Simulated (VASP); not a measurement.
# HfSnSe4 in VASP: settings compared

Aim: see how the results for HfSnSe4 move with the level of theory and the settings. Levels: PBE, HSE06. Tasks: single point.

All numbers are computed with VASP 6.6.1; they aren't measurements. Logs are shortened: lines on timing, memory, paths and dates and some standing lists are left out, and cuts for length are marked.

## 1. The cell of the first run

The cell holds a slab with vacuum, 6 atoms: a = 3.782 Å, b = 3.782 Å, c = 41.800 Å, α = 90.00°, β = 90.00°, γ = 120.00°.

## 2. Single point, PBE

INCAR

```
ALGO = Normal ; DIPOL = 0.5 0.5 0.501
EDIFF = 1E-6 ; ENCUT = 400
GGA = PE ; GGA_COMPAT = False
IDIPOL = 3 ; ISIF = 2
ISMEAR = 0 ; LASPH = True
LCHARG = False ; LDIPOL = True
LREAL = False ; LUSENCCL = False
LWAVE = False ; NBANDS = 33
NELM = 120 ; NELMDL = -8
PREC = Accurate ; SIGMA = 0.01
```

KPOINTS

```
k-points
0
Gamma
  6 6 1
```

POSCAR

```
HfSnSe4
1.0
    3.7824204425      0.0000000000      0.0000000000
   -1.8912102213      3.2756721910      0.0000000000
    0.0000000000      0.0000000000     41.8000000000
Sn Se Hf
1 4 1
Direct
    0.0000000000      0.0000000000      0.4274247070
    0.3333333333      0.6666666667      0.4659742259
    0.6666666667      0.3333333333      0.3888832432
    0.3333333333      0.6666666667      0.6111167568
    0.0000000000      0.0000000000      0.5364332720
    0.6666666667      0.3333333333      0.5737450650
```

Potentials or basis: VASP PAW PBE potentials, release 64 (Sn_d, Se, Hf_pv).

Launch:

```
$ cat potpaw_PBE.64/Sn_d/POTCAR potpaw_PBE.64/Se/POTCAR potpaw_PBE.64/Hf_pv/POTCAR > POTCAR
$ mpirun -np 1 vasp_std > vasp.out
```

OUTCAR:

```text
EDIFF = 1E-6
   ENCUT = 400
   GGA = PE
   ISIF = 2
   ISMEAR = 0
   LASPH = True
   LREAL = False
   NELM = 120
   NELMDL = -8
   PREC = Accurate

 ion  position               nearest neighbor table
   1  0.000  0.000  0.427-   3 2.71   3 2.71   3 2.71   2 2.71   2 2.71   2 2.71
   2  0.333  0.667  0.466-   1 2.71   1 2.71   1 2.71
   3  0.667  0.333  0.389-   1 2.71   1 2.71   1 2.71
   4  0.333  0.667  0.611-   6 2.68   6 2.68   6 2.68
   5  0.000  0.000  0.536-   6 2.68   6 2.68   6 2.68
   6  0.667  0.333  0.574-   5 2.68   5 2.68   5 2.68   4 2.68   4 2.68   4 2.68

  LATTYP: Found a hexagonal cell.
 ALAT       =     3.7824204425
 C/A-ratio  =    11.0511247058

  Lattice vectors:

 A1 = (   3.7824204425,   0.0000000000,   0.0000000000)
 A2 = (  -1.8912102213,   3.2756721910,   0.0000000000)
 A3 = (   0.0000000000,   0.0000000000,  41.8000000000)

Analysis of symmetry for initial positions (statically):
=====================================================================
 Subroutine PRICEL returns:
 Original cell was already a primitive cell.

 Routine SETGRP: Setting up the symmetry group for a
 hexagonal supercell.

 Subroutine GETGRP returns: Found  6 space group operations
 (whereof  6 operations were pure point group operations)
 out of a pool of 24 trial point group operations.

The static configuration has the point symmetry C_3v.

Analysis of symmetry for dynamics (positions and initial velocities):
=====================================================================
 Subroutine PRICEL returns:
 Original cell was already a primitive cell.

 Routine SETGRP: Setting up the symmetry group for a
 hexagonal supercell.

 Subroutine GETGRP returns: Found  6 space group operations
 (whereof  6 operations were pure point group operations)
 out of a pool of 24 trial point group operations.

The dynamic configuration has the point symmetry C_3v.

 Subroutine INISYM returns: Found  6 space group operations
 (whereof  6 operations are pure point group operations),
 and found     1 'primitive' translations

----------------------------------------------------------------------------------------

                                     Primitive cell

  volume of cell :     517.9007

  direct lattice vectors                    reciprocal lattice vectors
     3.782420442  0.000000000  0.000000000     0.264380974  0.152640426 -0.000000000
    -1.891210221  3.275672191  0.000000000     0.000000000  0.305280853  0.000000000
     0.000000000  0.000000000 41.800000000     0.000000000 -0.000000000  0.023923445

  length of vectors
     3.782420442  3.782420443 41.800000000     0.305280853  0.305280853  0.023923445

  position of ions in fractional coordinates (direct lattice)
     0.000000000  0.000000000  0.427424707
     0.333333333  0.666666667  0.465974226
     0.666666667  0.333333333  0.388883243
     0.333333333  0.666666667  0.611116757
     0.000000000  0.000000000  0.536433272
     0.666666667  0.333333333  0.573745065

  ion indices of the primitive-cell ions
   primitive index   ion index
                 1           1
                 2           2
                 3           3
                 4           4
                 5           5
                 6           6

----------------------------------------------------------------------------------------

 KPOINTS: k-points

Automatic generation of k-mesh.
 Grid dimensions read from file:
 generate k-points for:    6    6    1

 Generating k-lattice:

  Cartesian coordinates                     Fractional coordinates (reciprocal lattice)
     0.044063496  0.025440071 -0.000000000     0.166666667 -0.000000000  0.000000000
     0.000000000  0.050880142  0.000000000     0.000000000  0.166666667  0.000000000
     0.000000000 -0.000000000  0.023923445     0.000000000  0.000000000  1.000000000

  Length of vectors
     0.050880142  0.050880142  0.023923445

  Shift w.r.t. Gamma in fractional coordinates (k-lattice)
     0.000000000  0.000000000  0.000000000

 Subroutine IBZKPT returns following result:
 ===========================================

 Found      7 irreducible k-points:

 Following reciprocal coordinates:
            Coordinates               Weight
  0.000000  0.000000  0.000000      1.000000
  0.166667  0.000000  0.000000      6.000000
  0.333333  0.000000  0.000000      6.000000
  0.500000  0.000000  0.000000      3.000000
  0.166667  0.166667  0.000000      6.000000
  0.333333  0.166667  0.000000     12.000000
  0.333333  0.333333  0.000000      2.000000
   k-points           NKPTS =      7   k-points in BZ     NKDIM =      7   number of bands    NBANDS=     33
   number of dos      NEDOS =    301   number of ions     NIONS =      6
   total plane-waves  NPLWV = 219520
   dimension x,y,z NGX =    28 NGY =   28 NGZ =  280
   dimension x,y,z NGXF=    56 NGYF=   56 NGZF=  560
   ions per type =               1   4   1
   NGX,Y,Z   is equivalent  to a cutoff of  12.31, 12.31, 11.14 a.u.
   NGXF,Y,Z  is equivalent  to a cutoff of  24.61, 24.61, 22.27 a.u.
 SYSTEM =  unknown system
   PREC   = accura    normal or accurate (medium, high low for compatibility)
   ISTART =      0    job   : 0-new  1-cont  2-samecut
   ICHARG =      2    charge: 1-file 2-atom 10-const
   ISPIN  =      1    spin polarized calculation?
   LNONCOLLINEAR =      F non collinear calculations
   LSORBIT =      F    spin-orbit coupling
   LASPH  =      T    aspherical Exc in radial PAW
   ENCUT  =  400.0 eV  29.40 Ry    5.42 a.u.   6.17  6.17 68.17*2*pi/ulx,y,z
   NELM   =    120;   NELMIN=  2; NELMDL= -8     # of ELM steps
   EDIFF  = 0.1E-05   stopping-criterion for ELM
   LREAL  =      F    real-space projection
   EDIFFG = 0.1E-04   stopping-criterion for IOM
   NSW    =      0    number of steps for IOM
   IBRION =     -1    ionic relax: 0-MD 1-quasi-New 2-CG
   NFREE  =      0    steps in history (QN), initial steepest desc. (CG)
   ISIF   =      2    stress and relaxation
   ISYM   =      2    0-nonsym 1-usesym 2-fastsym
   POTIM  = 0.5000    time-step for ionic-motion
   TEBEG  =    0.0;   TEEND  =   0.0 temperature during run
   PSTRESS=    0.0 pullay stress
   NELECT =      48.0000    total number of electrons
   NUPDOWN=      -1.0000    fix difference up-down
   EMIN   =  10.00;   EMAX   =-10.00  energy-range for DOS
   EFERMI =   0.00;   METHOD = LEGACY
   ISMEAR =     0;   SIGMA  =   0.01  broadening in eV -4-tet -1-fermi 0-gaus
   EFERMI_NEDOS =   21; number of points for ismear=-14 and -15
   IALGO  =     38    algorithm
   IMIX   =      4    mixing-type and parameters
     AMIX     =   0.40;   BMIX     =  1.00
     AMIX_MAG =   1.60;   BMIX_MAG =  1.00
  volume/ion in A,a.u.               =      86.32       582.49
  Fermi-wavevector in a.u.,A,eV,Ry     =   0.740866  1.400034  7.468001  0.548883
  Thomas-Fermi vector in A             =   1.835371
   LORBIT       =      0    0 simple, 1 ext, 2 COOP (PROOUT), +10 PAW based schemes
   GGA     = PE    functional components
   LHFCALC =     F    Hartree Fock is set to
   AEXX    =    0.0000 exact exchange contribution
   IVDW    =     0    specifies the selected vdW correction
   LEPSILON=     F    determine dielectric tensor
   LRPA    =     F    only Hartree local field effects (RPA)
 non-spin polarized calculation
 Gauss-broadening in eV      SIGMA  =   0.01
  energy-cutoff  :      400.00
  volume of cell :      517.90
 maximum number of plane-waves:      9449
 NGX is ok and might be reduce to    28
   NGX = 13   NGY = 13   NGZ =137

 dipolmoment           0.000000      0.000000     -0.000003 electrons x Angstroem

 number of electron      48.0000002 magnetization

 dipolmoment           0.000000      0.000000      0.001363 electrons x Angstroem

 Free energy of the ion-electron system (eV)
  ---------------------------------------------------
  ext. energy  EPLUGINS =         0.00000000
  ---------------------------------------------------
  free energy    TOTEN  =       -32.72556533 eV

  energy without entropy =      -32.72556533  energy(sigma->0) =      -32.72556533

 E-fermi :  -2.8197     XC(G=0):  -3.0774

 val. band max:       -2.8729647830   @ k =   0.0000   0.0000   0.0000
 cond. band min:      -2.3927329867   @ k =   0.5000   0.0000   0.0000
 fundamental gap:      0.4802317963
 Fermi energy:        -2.8197110609

 k-point     1 :       0.0000    0.0000    0.0000
  band No.  band energies     occupation
      1     -34.1343      2.00000
      2     -34.0617      2.00000
      3     -34.0617      2.00000
      4     -24.3474      2.00000
      5     -24.3474      2.00000
      6     -24.3041      2.00000
[... 25 lines left out ...]
     32       1.7999      0.00000
     33       2.1732      0.00000

 k-point     2 :       0.1667    0.0000    0.0000
  band No.  band energies     occupation
      1     -34.1281      2.00000
      2     -34.0918      2.00000
      3     -34.0685      2.00000
      4     -24.3581      2.00000
      5     -24.3364      2.00000
      6     -24.3021      2.00000
[... 25 lines left out ...]
     32       1.9579      0.00000
     33       2.1363      0.00000

 k-point     3 :       0.3333    0.0000    0.0000
  band No.  band energies     occupation
      1     -34.1517      2.00000
      2     -34.1153      2.00000
      3     -34.0821      2.00000
      4     -24.3842      2.00000
      5     -24.3219      2.00000
      6     -24.3151      2.00000
[... 25 lines left out ...]
     32       2.3458      0.00000
     33       2.6488      0.00000

 k-point     4 :       0.5000    0.0000    0.0000
  band No.  band energies     occupation
      1     -34.1810      2.00000
      2     -34.1091      2.00000
      3     -34.0889      2.00000
      4     -24.3984      2.00000
      5     -24.3207      2.00000
      6     -24.3194      2.00000
[... 25 lines left out ...]
     32       2.3256      0.00000
     33       2.7565      0.00000

 k-point     5 :       0.1667    0.1667    0.0000
  band No.  band energies     occupation
      1     -34.1308      2.00000
      2     -34.1189      2.00000
      3     -34.0843      2.00000
      4     -24.3705      2.00000
      5     -24.3312      2.00000
      6     -24.3078      2.00000
[... 25 lines left out ...]
     32       2.2891      0.00000
     33       2.5955      0.00000

 k-point     6 :       0.3333    0.1667    0.0000
  band No.  band energies     occupation
      1     -34.1654      2.00000
      2     -34.1097      2.00000
      3     -34.1041      2.00000
      4     -24.3832      2.00000
      5     -24.3318      2.00000
      6     -24.3123      2.00000
[... 25 lines left out ...]
     32       2.5965      0.00000
     33       2.8888      0.00000

 k-point     7 :       0.3333    0.3333    0.0000
  band No.  band energies     occupation
      1     -34.1442      2.00000
      2     -34.1440      2.00000
      3     -34.1063      2.00000
      4     -24.3593      2.00000
      5     -24.3590      2.00000
      6     -24.2966      2.00000
[... 25 lines left out ...]
     32       2.6013      0.00000
     33       3.5204      0.00000

------------------------ aborting loop because EDIFF is reached ----------------------------------------

 vacuum level on the upper side and lower side of the slab       (xc-potential included)        -0.084        -0.120

  FORCE on cell =-STRESS in cart. coord.  units (eV):
  Direction    XX          YY          ZZ          XY          YZ          ZX
  --------------------------------------------------------------------------------------
  -------------------------------------------------------------------------------------
  Total        1.7573671      1.7573671      1.2199782     -0.0000000      0.0000000     -0.0000000
  in kB        5.4365896      5.4365896      3.7741236     -0.0000000      0.0000000     -0.0000000
  external PRESSURE =       4.8824343 kB  Pullay stress =       0.0000000 kB

 VOLUME and BASIS-vectors are now :
 -----------------------------------------------------------------------------
  energy-cutoff  :      400.00
  volume of cell :      517.90
      direct lattice vectors                 reciprocal lattice vectors
     3.782420442  0.000000000  0.000000000     0.264380974  0.152640426 -0.000000000
    -1.891210221  3.275672191  0.000000000     0.000000000  0.305280853  0.000000000
     0.000000000  0.000000000 41.800000000     0.000000000 -0.000000000  0.023923445

 POSITION                                       TOTAL-FORCE (eV/Angst)
 -----------------------------------------------------------------------------------
      0.00000      0.00000     17.86635        -0.000000      0.000000     -0.062444
     -0.00000      2.18378     19.47772         0.000000     -0.000000     -0.011935
      1.89121      1.09189     16.25532         0.000000     -0.000000     -0.112207
     -0.00000      2.18378     25.54468        -0.000000      0.000000      0.049786
      0.00000      0.00000     22.42291        -0.000000      0.000000      0.069215
      1.89121      1.09189     23.98254        -0.000000      0.000000      0.067585
 -----------------------------------------------------------------------------------
    total drift:                                0.000000      0.000000      0.001577

  FREE ENERGIE OF THE ION-ELECTRON SYSTEM (eV)
  ---------------------------------------------------
  free  energy   TOTEN  =       -32.7255653338 eV

  energy  without entropy=      -32.7255653338  energy(sigma->0) =      -32.72556533

 vacuum level on the upper side and lower side of the slab         2.721         2.673
```

Wall time 62 s (1 × NVIDIA H100 80GB with 1 thread of AMD EPYC 7R13 (Zen 3), shared host); peak memory 1.5 GiB.

Results:

```
Free energy            : -32.7256 eV
Largest force          : 0.112 eV/Å
Band gap on the k mesh : 0.48 eV (least direct gap 1.11 eV)
```

Forces in eV/Å, atoms in the order of the input:
```
Sn   0.000  0.000 -0.062
Se   0.000  0.000 -0.012
Se   0.000  0.000 -0.112
Se   0.000  0.000  0.050
Se   0.000  0.000  0.069
Hf   0.000  0.000  0.068
```

Levels at points of the mesh, in eV from the valence-band top:
| k point | band 22 | band 23 | band 24 | band 25 | band 26 | band 27 |
| --- | --- | --- | --- | --- | --- | --- |
| (0.00, 0.00, 0.00) | -0.33 | 0.00 | 0.00 | 1.51 | 1.51 | 1.53 |
| (0.50, 0.00, 0.00) | -1.19 | -0.93 | -0.63 | 0.48 | 0.69 | 3.22 |

Caveat: semilocal functionals underestimate gaps, and a narrow one can read as zero; spin-orbit coupling is left out, which moves the levels of the heavy elements.

## 3. Single point, HSE06

POSCAR is that of step 2.

INCAR.step1

```
  PREC = Accurate
  ENCUT = 400
  EDIFF = 1E-5
  ISMEAR = 0
  SIGMA = 0.01
  LREAL = F
  LASPH = T
  NELM = 120
  ALGO = Normal
  ISIF = 2
  LWAVE = T
  LCHARG = F
  LDIPOL = T
  IDIPOL = 3
  DIPOL = 0.5 0.5 0.501
  GGA = PE
  NBANDS = 33
  GGA_COMPAT = F
  NELMDL = -8
  LUSENCCL = F
```

INCAR.step2

```
  PREC = Accurate
  ENCUT = 400
  EDIFF = 1E-6
  ISMEAR = 0
  SIGMA = 0.01
  LREAL = F
  LASPH = T
  NELM = 120
  ALGO = Normal
  ISIF = 2
  LWAVE = F
  LCHARG = F
  LDIPOL = T
  IDIPOL = 3
  DIPOL = 0.5 0.5 0.501
  GGA = PE
  LHFCALC = T
  HFSCREEN = 0.2079
  PRECFOCK = Normal
  ISTART = 1
  NBANDS = 33
  GGA_COMPAT = F
  LUSENCCL = F
```

KPOINTS

```
regular mesh
0
Gamma
  6 6 1
```

Potentials or basis: VASP PAW PBE potentials, release 64 (Sn_d, Se, Hf_pv).

Launch:

```
$ cat potpaw_PBE.64/Sn_d/POTCAR potpaw_PBE.64/Se/POTCAR potpaw_PBE.64/Hf_pv/POTCAR > POTCAR
$ cp INCAR.step1 INCAR
$ mpirun -np 1 vasp_std > vasp.out
$ cp INCAR.step2 INCAR
$ mpirun -np 1 vasp_std > vasp.out
```

It took 43 min on 1 × NVIDIA H100 80GB with 1 thread of AMD EPYC 7R13 (Zen 3), shared host; peak memory 1.4 GiB.

Results (log left out):

```
Free energy            : -39.2480 eV
Largest force          : 0.530 eV/Å
Band gap on the k mesh : 1.15 eV (least direct gap 1.79 eV)
```

Forces in eV/Å, atoms in the order of the input:
```
Sn   0.000  0.000 -0.056
Se   0.000  0.000 -0.530
Se   0.000  0.000  0.393
Se   0.000  0.000 -0.246
Se   0.000  0.000  0.374
Hf   0.000  0.000  0.065
```

Levels at points of the mesh, in eV from the valence-band top:
| k point | band 21 | band 22 | band 23 | band 24 | band 25 | band 26 | band 27 | band 28 |
| --- | --- | --- | --- | --- | --- | --- | --- | --- |
| (0.00, 0.00, 0.00) | -0.31 | -0.31 | 0.00 | 0.00 | 2.30 | 2.30 | 2.32 | 2.93 |
| (0.50, 0.00, 0.00) | -1.93 | -1.35 | -0.99 | -0.64 | 1.15 | 1.38 | 4.21 | 4.30 |

Caveat: the PAW data sets were made with another functional, which shifts forces and pressure a little; spin-orbit coupling is left out, which moves the levels of the heavy elements.
